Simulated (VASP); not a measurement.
Computed with vdW-DF-cx, VASP's PBE PAW potentials (set 64) (plane waves; VASP).

The input files of a VASP run:

File POSCAR:
```
HgTe
1
    0.0000000000     3.2726163244     3.2726163244
    3.2726163244     0.0000000000     3.2726163244
    3.2726163244     3.2726163244     0.0000000000
Hg Te
1 1
Direct
  0.0000000000   0.0000000000   0.0000000000
  0.2500000000   0.2500000000   0.2500000000
```

KPOINTS:
```
k-points along high-symmetry lines
15
Line-mode
Reciprocal
  0.000000   0.000000   0.000000 ! GAMMA
 -0.500000  -0.500000   0.000000 ! X

 -0.500000  -0.500000   0.000000 ! X
 -0.375000  -0.375000   0.250000 ! U

 -0.375000   0.000000   0.375000 ! K
  0.000000   0.000000   0.000000 ! GAMMA

  0.000000   0.000000   0.000000 ! GAMMA
 -0.000000  -0.000000   0.500000 ! L

 -0.000000  -0.000000   0.500000 ! L
 -0.500000  -0.250000   0.250000 ! W

 -0.500000  -0.250000   0.250000 ! W
 -0.500000  -0.500000   0.000000 ! X
```

### INCAR
```
SYSTEM = HgTe
PREC = Accurate
ENCUT = 520
EDIFF = 1E-7
NELM = 100
ALGO = Normal
LREAL = .FALSE.
LASPH = .TRUE.
ISMEAR = 0
SIGMA = 0.05
GGA = CX
LUSE_VDW = .TRUE.
AGGAC = 0.0
LMAXMIX = 6
LWAVE = .FALSE.
LCHARG = .FALSE.
LORBIT = 11
ICHARG = 11
```

POTCAR, in this order: Hg Te (PBE.64 set). Program: vasp_std. Read from the step before: CHGCAR.

Output

### OUTCAR
```
 ion  position               nearest neighbor table
   1  0.000  0.000  0.000-   2 2.83   2 2.83   2 2.83   2 2.83
   2  0.250  0.250  0.250-   1 2.83   1 2.83   1 2.83   1 2.83
  LATTYP: Found a face centered cubic cell.
 ALAT       =     6.5452326488
 Subroutine PRICEL returns:
 Original cell was already a primitive cell.
 Subroutine GETGRP returns: Found 24 space group operations
The static configuration has the point symmetry T_d .
The dynamic configuration has the point symmetry T_d .
 Subroutine INISYM returns: Found 24 space group operations
   k-points           NKPTS =     90   k-points in BZ     NKDIM =     90   number of bands    NBANDS=     13
   number of dos      NEDOS =    301   number of ions     NIONS =      2
   total plane-waves  NPLWV =  46656
   dimension x,y,z NGX =    36 NGY =   36 NGZ =   36
   dimension x,y,z NGXF=    72 NGYF=   72 NGZF=   72
   ions per type =               1   1
   PREC   = accura    normal or accurate (medium, high low for compatibility)
   ISTART =      0    job   : 0-new  1-cont  2-samecut
   ICHARG =     11    charge: 1-file 2-atom 10-const
   ISPIN  =      1    spin polarized calculation?
   LNONCOLLINEAR =      F non collinear calculations
   LSORBIT =      F    spin-orbit coupling
   INIWAV =      1    electr: 0-lowe 1-rand  2-diag
   ENCUT  =  520.0 eV  38.22 Ry    6.18 a.u.   8.61  8.61  8.61*2*pi/ulx,y,z
   NELM   =    100;   NELMIN=  2; NELMDL= -5     # of ELM steps
   EDIFF  = 0.1E-06   stopping-criterion for ELM
   LREAL  =      F    real-space projection
   NLSPLINE    = F    spline interpolate recip. space projectors
   LMAXMIX     =    6 max onsite mixed and CHGCAR
   VOSKOWN=      0    Vosko Wilk Nusair interpolation
   EDIFFG = 0.1E-05   stopping-criterion for IOM
   NSW    =      0    number of steps for IOM
   NBLOCK =      1;   KBLOCK =      1    inner block; outer block
   IBRION =     -1    ionic relax: 0-MD 1-quasi-New 2-CG
   NFREE  =      0    steps in history (QN), initial steepest desc. (CG)
   ISIF   =      2    stress and relaxation
   ISYM   =      2    0-nonsym 1-usesym 2-fastsym
   TEIN   =    0.0    initial temperature
   TEBEG  =    0.0;   TEEND  =   0.0 temperature during run
...
```

File OSZICAR:
```
       N       E                     dE             d eps       ncg     rms          rms(c)
DAV:   1     0.112954833600E+03    0.11295E+03   -0.81401E+03  2348   0.118E+03
DAV:   2     0.625357362671E+01   -0.10670E+03   -0.10139E+03  2545   0.269E+02
DAV:   3     0.187386905402E+01   -0.43797E+01   -0.43091E+01  2835   0.552E+01
DAV:   4     0.182883467231E+01   -0.45034E-01   -0.44725E-01  3274   0.516E+00
DAV:   5     0.182860093169E+01   -0.23374E-03   -0.23373E-03  2785   0.311E-01
DAV:   6     0.182859408964E+01   -0.68420E-05   -0.68418E-05  3297   0.366E-02
DAV:   7     0.182859401162E+01   -0.78025E-07   -0.78052E-07  2606   0.296E-03
   1 F= 0.18285940E+01 E0= 0.18301961E+01  d E =-.320420E-02
```

OUTCAR:
```
 val. band max:        2.5944943810   @ k =   0.0000   0.0000   0.0000

 cond. band min:       2.6957059017   @ k =   0.0000   0.0000   0.0357



 k-point     1 :       0.0000    0.0000    0.0000
  band No.  band energies     occupation
      1      -9.1551      2.00000
      2      -4.5368      2.00000
      3      -4.5368      2.00000
      4      -4.5368      2.00000
      5      -4.0518      2.00000
      6      -4.0518      2.00000
      7       1.6956      2.00000
      8       2.5945      1.47405
      9       2.5945      1.47405
     10       2.5945      1.47405
     11       6.8521      0.00000
     12       6.8521      0.00000
     13       6.8521      0.00000

 k-point     2 :      -0.0357   -0.0357    0.0000
  band No.  band energies     occupation
      1      -9.1470      2.00000
      2      -4.5360      2.00000
      3      -4.5336      2.00000
      4      -4.5336      2.00000
      5      -4.0530      2.00000
      6      -4.0511      2.00000
      7       1.5269      2.00000
      8       2.5545      1.92243
      9       2.5545      1.92243
     10       2.7617      0.00004
     11       6.7653      0.00000
     12       6.9042      0.00000
     13       6.9042      0.00000

 k-point     3 :      -0.0714   -0.0714    0.0000
  band No.  band energies     occupation
      1      -9.1230      2.00000
      2      -4.5334      2.00000
      3      -4.5239      2.00000
      4      -4.5239      2.00000
      5      -4.0567      2.00000
      6      -4.0489      2.00000
      7       1.1864      2.00000
      8       2.4410      2.00000
      9       2.4410      2.00000
     10       3.0952      0.00000
     11       6.5552      0.00000
     12       7.0542      0.00000
     13       7.0542      0.00000

 k-point     4 :      -0.1071   -0.1071    0.0000
  band No.  band energies     occupation
      1      -9.0840      2.00000
      2      -4.5283      2.00000
      3      -4.5081      2.00000
      4      -4.5081      2.00000
...
```

The density is held fixed in this step, so its total energy and stress have no physical meaning. Unless said otherwise, spin-orbit coupling is left out, though it shifts the bands of the heavy elements here.

The compound is HgTe in the zinc blende structure. It was relaxed first. It has no gap here: bands 8 to 10 meet at Γ at 2.5945 eV and are partly filled there. The band edges printed in OUTCAR lie apart only because that level is counted as valence, so their difference is not a gap.
